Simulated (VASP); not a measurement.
Method: PBE GGA, VASP's PBE PAW potentials (set 64) (plane waves; VASP 6.6.1).

The input files of a VASP run:

KPOINTS:
```
Automatic mesh
0
Gamma
5 5 1
0 0 0
```

**INCAR**
```
! general
SYSTEM  = Pd16S
PREC    = Normal
ENCUT   = 400
LREAL   = F
LASPH   = T   ! aspherical one-centre terms

! electronic loop
EDIFF   = 1E-6
NELM    = 100
NELMIN  = 4
ALGO    = Normal   ! blocked Davidson
LMAXMIX = 4   ! l cut-off of mixed one-centre charges

! smearing
ISMEAR  = 1
SIGMA   = 0.1   ! width (eV)

! functional
GGA     = PE   ! PBE

! output
LWAVE   = F
LCHARG  = F
LORBIT  = 11
LVHAR   = T

! other
LDIPOL  = T
IDIPOL  = 3
DIPOL   = 0.5 0.5 0.5
```

### POSCAR
```
Pd16S
1
    5.5764177466     0.0000000000     0.0000000000
    0.0000000000     5.5764177466     0.0000000000
    0.0000000000     0.0000000000    20.1058707861
Pd S
16 1
Direct
  0.2500000000   0.2487899854   0.3540906554
  0.7500000000   0.2496477368   0.3542066417
  0.2500000000   0.7512100146   0.3540906554
  0.7500000000   0.7503522632   0.3542066417
  0.9990341261   0.0000000000   0.4516918521
  0.5009658739   0.0000000000   0.4516918521
  0.9985838537   0.5000000000   0.4506646003
  0.5014161463   0.5000000000   0.4506646003
  0.2500000000   0.2500086589   0.5484366708
  0.7500000000   0.2501004733   0.5499977776
  0.2500000000   0.7499913411   0.5484366708
  0.7500000000   0.7498995267   0.5499977776
  0.9886296879   0.0000000000   0.6486292670
  0.5113703121   0.0000000000   0.6486292670
  0.0021678371   0.5000000000   0.6469172514
  0.4978321629   0.5000000000   0.6469172514
  0.2500000000   0.0000000000   0.7300805674
```

POTCAR, in this order: Pd S (PBE.64 set). Program: vasp_std. Read from the step before: WAVECAR.

Output of the run:

**OSZICAR**
```
       N       E                     dE             d eps       ncg     rms          rms(c)
DAV:   1    -0.829253880849E+02   -0.82925E+02   -0.13614E-02  2382   0.504E-01    0.655E-01
DAV:   2    -0.837884093735E+02   -0.86302E+00   -0.28867E+00  2449   0.760E+00    0.882E+00
DAV:   3    -0.829200382218E+02    0.86837E+00   -0.16705E+00  2566   0.691E+00    0.655E-01
DAV:   4    -0.829206917425E+02   -0.65352E-03   -0.25418E-02  1952   0.716E-01    0.201E-01
DAV:   5    -0.829210132937E+02   -0.32155E-03   -0.36364E-03  1944   0.306E-01    0.175E-01
DAV:   6    -0.829208241642E+02    0.18913E-03   -0.10816E-03  1850   0.195E-01    0.392E-02
DAV:   7    -0.829208307858E+02   -0.66216E-05   -0.12320E-04  1940   0.614E-02    0.433E-02
DAV:   8    -0.829208204431E+02    0.10343E-04   -0.43354E-05  1844   0.430E-02    0.161E-02
DAV:   9    -0.829208208831E+02   -0.44001E-06   -0.73965E-06  1838   0.172E-02
   1 F= -.82920821E+02 E0= -.82913170E+02  d E =-.229520E-01
```

OUTCAR:
```
------------------------ aborting loop because EDIFF is reached ----------------------------------------
  FORCE on cell =-STRESS in cart. coord.  units (eV):
  Direction    XX          YY          ZZ          XY          YZ          ZX
  --------------------------------------------------------------------------------------
  Total       -7.4826639     -9.1977466     -1.5926331      0.0000000      0.0000000      0.0000000
  in kB      -19.1749099    -23.5699431     -4.0812465      0.0000000      0.0000000      0.0000000
  external PRESSURE =     -15.6086998 kB  Pullay stress =       0.0000000 kB
  volume of cell :      625.22
      direct lattice vectors                 reciprocal lattice vectors
     5.576417747  0.000000000  0.000000000     0.179326594  0.000000000  0.000000000
     0.000000000  5.576417747  0.000000000     0.000000000  0.179326594  0.000000000
     0.000000000  0.000000000 20.105870786     0.000000000  0.000000000  0.049736717
 POSITION                                       TOTAL-FORCE (eV/Angst)
 -----------------------------------------------------------------------------------
      1.39410      1.38736      7.11930         0.000000      0.013010      0.044166
      4.18231      1.39214      7.12163         0.000000      0.005121      0.026048
      1.39410      4.18906      7.11930         0.000000     -0.013010      0.044166
      4.18231      4.18428      7.12163         0.000000     -0.005121      0.026048
      5.57103      0.00000      9.08166         0.013996      0.000000      0.011110
      2.79359      0.00000      9.08166        -0.013996      0.000000      0.011110
      5.56852      2.78821      9.06100         0.048748      0.000000      0.003965
      2.79611      2.78821      9.06100        -0.048748      0.000000      0.003965
      1.39410      1.39415     11.02680         0.000000      0.055483     -0.020951
      4.18231      1.39466     11.05818         0.000000     -0.017400     -0.020525
      1.39410      4.18227     11.02680         0.000000     -0.055483     -0.020951
      4.18231      4.18175     11.05818         0.000000      0.017400     -0.020525
      5.51301      0.00000     13.04126         0.052476      0.000000     -0.064632
      2.85161      0.00000     13.04126        -0.052476      0.000000     -0.064632
      0.01209      2.78821     13.00683        -0.014549      0.000000      0.016569
      2.77612      2.78821     13.00683         0.014549      0.000000      0.016569
      1.39410      0.00000     14.67891         0.000000      0.000000      0.008500
 -----------------------------------------------------------------------------------
    total drift:                                0.000000      0.000000      0.001823
  FREE ENERGIE OF THE ION-ELECTRON SYSTEM (eV)
  ---------------------------------------------------
  free  energy   TOTEN  =       -82.9208208831 eV

  energy  without entropy=      -82.8978689052  energy(sigma->0) =      -82.91317022

 total charge

# of ion       s       p       d       tot
------------------------------------------
    1        0.427   0.283   8.517   9.227
    2        0.433   0.285   8.513   9.231
    3        0.427   0.283   8.517   9.227
    4        0.433   0.285   8.513   9.231
    5        0.467   0.443   8.446   9.356
    6        0.467   0.443   8.446   9.356
    7        0.465   0.439   8.453   9.357
    8        0.465   0.439   8.453   9.357
    9        0.456   0.428   8.462   9.347
   10        0.477   0.440   8.455   9.372
   11        0.456   0.428   8.462   9.347
   12        0.477   0.440   8.455   9.372
   13        0.511   0.475   8.473   9.460
   14        0.511   0.475   8.473   9.460
   15        0.406   0.285   8.527   9.218
   16        0.406   0.285   8.527   9.218
   17        1.370   2.228   0.000   3.598
--------------------------------------------------
tot          8.656   8.385 135.689 152.731
```
(Selected blocks of OUTCAR.)

This is a static run, and its electronic loop converged. The geometry is not fully relaxed: forces of up to 0.08 eV/Å remain.

The cell is a thin slab with vacuum, built from Pd (fcc): (100) face, S adsorbed on a bridge site, where symmetry holds it from sliding sideways.
